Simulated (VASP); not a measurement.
Method: PBE GGA, VASP's PBE PAW potentials (set 64) (plane waves; VASP).

VASP ran on this input.

POSCAR:
```
NiSb
1
    1.9621260000    -3.4300150000     0.0000000000
    1.9621260000     3.4300150000     0.0000000000
    0.0000000000     0.0000000000     5.0886950000
Ni Sb
2 2
Direct
  0.0000000000   0.0000000000   0.5000000000
  0.0000000000   0.0000000000   0.0000000000
  0.3333330000   0.6666670000   0.2500000000
  0.6897540000   0.3564200000   0.7500000000
```

### KPOINTS
```
Automatic mesh
0
Gamma
8 8 6
0 0 0
```

### INCAR
```
# general
SYSTEM =NiSb
PREC   =Accurate
ENCUT  =400   # plane-wave cut-off (eV)
LREAL  =.FALSE.
LASPH  =.TRUE.   # aspherical one-centre terms

# electronic loop
EDIFF  =1E-6
NELM   =100
ALGO   =Normal
LMAXMIX=4

# smearing
ISMEAR =1   # Methfessel-Paxton
SIGMA  =0.1

# functional
GGA    =PE   # PBE

# ions
ISIF   =2   # forces and stress, cell fixed

# output
LWAVE  =.FALSE.
LCHARG =.FALSE.
```

POTCAR, in this order: Ni Sb (PBE.64 set). Program: vasp_std.

Output

**OUTCAR**
```
 ion  position               nearest neighbor table
   1  0.000  0.000  0.500-   4 2.54   2 2.54   2 2.54   3 2.60   3 2.60   3 2.62   4 2.62   4 2.67
  LATTYP: Found a base centered orthorhombic cell.
 ALAT       =     3.9242520000
 B/A-ratio  =     1.7481114872
 C/A-ratio  =     1.2967299246
 Subroutine PRICEL returns:
 Original cell was already a primitive cell.
 Subroutine GETGRP returns: Found  2 space group operations
The static configuration has the point symmetry C_1 .
 The point group associated with its full space group is C_1h.
The dynamic configuration has the point symmetry C_1 .
 Subroutine INISYM returns: Found  2 space group operations
 Subroutine IBZKPT returns following result:
 Found    136 irreducible k-points:

 Following reciprocal coordinates:
            Coordinates               Weight
  0.000000  0.000000  0.000000      1.000000
  0.125000  0.000000  0.000000      2.000000
  0.000000  0.125000  0.000000      2.000000
  0.250000  0.000000  0.000000      2.000000
  0.000000  0.250000  0.000000      2.000000
  0.375000 -0.000000  0.000000      2.000000
 -0.000000  0.375000  0.000000      2.000000
  0.500000  0.000000  0.000000      1.000000
  0.000000  0.500000  0.000000      1.000000
  0.125000  0.125000  0.000000      2.000000
  0.250000  0.125000  0.000000      2.000000
  0.125000  0.250000  0.000000      2.000000
  0.375000  0.125000  0.000000      2.000000
  0.125000  0.375000  0.000000      2.000000
  0.500000  0.125000  0.000000      2.000000
  0.125000  0.500000  0.000000      2.000000
 -0.375000  0.125000  0.000000      2.000000
  0.125000 -0.375000  0.000000      2.000000
 -0.250000  0.125000  0.000000      2.000000
  0.125000 -0.250000  0.000000      2.000000
 -0.125000  0.125000  0.000000      2.000000
  0.250000  0.250000  0.000000      2.000000
  0.375000  0.250000  0.000000      2.000000
  0.250000  0.375000  0.000000      2.000000
  0.500000  0.250000  0.000000      2.000000
  0.250000  0.500000  0.000000      2.000000
 -0.375000  0.250000  0.000000      2.000000
  0.250000 -0.375000  0.000000      2.000000
 -0.250000  0.250000  0.000000      2.000000
  0.375000  0.375000  0.000000      2.000000
  0.500000  0.375000  0.000000      2.000000
  0.375000  0.500000  0.000000      2.000000
 -0.375000  0.375000  0.000000      2.000000
  0.500000  0.500000  0.000000      1.000000
  0.000000  0.000000  0.166667      2.000000
  0.125000  0.000000  0.166667      4.000000
  0.000000  0.125000 -0.166667      4.000000
  0.250000  0.000000  0.166667      4.000000
  0.000000  0.250000 -0.166667      4.000000
  0.375000 -0.000000  0.166667      4.000000
   k-points           NKPTS =    136   k-points in BZ     NKDIM =    136   number of bands    NBANDS=     19
   number of dos      NEDOS =    301   number of ions     NIONS =      4
   total plane-waves  NPLWV =  28224
   dimension x,y,z NGX =    28 NGY =   28 NGZ =   36
   dimension x,y,z NGXF=    56 NGYF=   56 NGZF=   72
   ions per type =               2   2
   PREC   = accura    normal or accurate (medium, high low for compatibility)
   ISTART =      0    job   : 0-new  1-cont  2-samecut
   ICHARG =      2    charge: 1-file 2-atom 10-const
   ISPIN  =      1    spin polarized calculation?
   LNONCOLLINEAR =      F non collinear calculations
   LSORBIT =      F    spin-orbit coupling
   INIWAV =      1    electr: 0-lowe 1-rand  2-diag
   ENCUT  =  400.0 eV  29.40 Ry    5.42 a.u.   6.44  6.44  8.30*2*pi/ulx,y,z
   NELM   =    100;   NELMIN=  2; NELMDL= -5     # of ELM steps
   EDIFF  = 0.1E-05   stopping-criterion for ELM
   LREAL  =      F    real-space projection
...
```

OSZICAR:
```
       N       E                     dE             d eps       ncg     rms          rms(c)
DAV:   1     0.151800314841E+03    0.15180E+03   -0.10687E+04  5184   0.133E+03
DAV:   2    -0.135800463687E+02   -0.16538E+03   -0.16082E+03  5195   0.297E+02
DAV:   3    -0.214332077274E+02   -0.78532E+01   -0.75960E+01  5876   0.787E+01
DAV:   4    -0.216514027734E+02   -0.21820E+00   -0.21691E+00  5818   0.127E+01
DAV:   5    -0.216585751884E+02   -0.71724E-02   -0.71698E-02  6212   0.242E+00    0.133E+01
DAV:   6    -0.242874383004E+02   -0.26289E+01   -0.35304E+01  5635   0.108E+02    0.173E+01
DAV:   7    -0.202618590896E+02    0.40256E+01   -0.13061E+01  5601   0.758E+01    0.395E+00
DAV:   8    -0.203199818963E+02   -0.58123E-01   -0.15928E+00  7181   0.116E+01    0.274E+00
DAV:   9    -0.202543325326E+02    0.65649E-01   -0.26525E-01  5799   0.909E+00    0.640E-01
DAV:  10    -0.202550528838E+02   -0.72035E-03   -0.87923E-03  5623   0.882E-01    0.488E-01
DAV:  11    -0.202546655319E+02    0.38735E-03   -0.68207E-04  6299   0.224E-01    0.147E-01
DAV:  12    -0.202544714641E+02    0.19407E-03   -0.62720E-04  7463   0.417E-01    0.362E-02
DAV:  13    -0.202544757585E+02   -0.42944E-05   -0.71490E-05  5636   0.657E-02    0.303E-02
DAV:  14    -0.202544754640E+02    0.29457E-06   -0.19329E-06  3556   0.146E-02
   1 F= -.20254475E+02 E0= -.20254505E+02  d E =0.887415E-04
```

OUTCAR:
```
------------------------ aborting loop because EDIFF is reached ----------------------------------------
  FORCE on cell =-STRESS in cart. coord.  units (eV):
  Direction    XX          YY          ZZ          XY          YZ          ZX
  --------------------------------------------------------------------------------------
  Total        1.7885464      1.1557487      1.8859184      0.6127837      0.0000000      0.0000000
  in kB       41.8361255     27.0342716     44.1137674     14.3337047      0.0000000      0.0000000
  external PRESSURE =      37.6613881 kB  Pullay stress =       0.0000000 kB
  volume of cell :       68.50
      direct lattice vectors                 reciprocal lattice vectors
     1.962126000 -3.430015000  0.000000000     0.254825633 -0.145771957  0.000000000
     1.962126000  3.430015000  0.000000000     0.254825633  0.145771957  0.000000000
     0.000000000  0.000000000  5.088695000     0.000000000  0.000000000  0.196514037
 POSITION                                       TOTAL-FORCE (eV/Angst)
 -----------------------------------------------------------------------------------
      0.00000      0.00000      2.54435         0.310665      0.035309     -0.036584
      0.00000      0.00000      0.00000         0.310665      0.035309      0.036584
      1.96213      1.14334      1.27217         0.076023      0.055041      0.000000
      2.05273     -1.14334      3.81652        -0.697353     -0.125659      0.000000
 -----------------------------------------------------------------------------------
    total drift:                               -0.000056      0.000010     -0.000000
  FREE ENERGIE OF THE ION-ELECTRON SYSTEM (eV)
  ---------------------------------------------------
  free  energy   TOTEN  =       -20.2544754640 eV

  energy  without entropy=      -20.2545642055  energy(sigma->0) =      -20.25450504
```
(Selected blocks of OUTCAR.)

The compound is NiSb in the NiAs type structure. The cell was not relaxed at this level, atoms are displaced from their ideal sites. The run is not spin-polarised, so no magnetic state was tried.
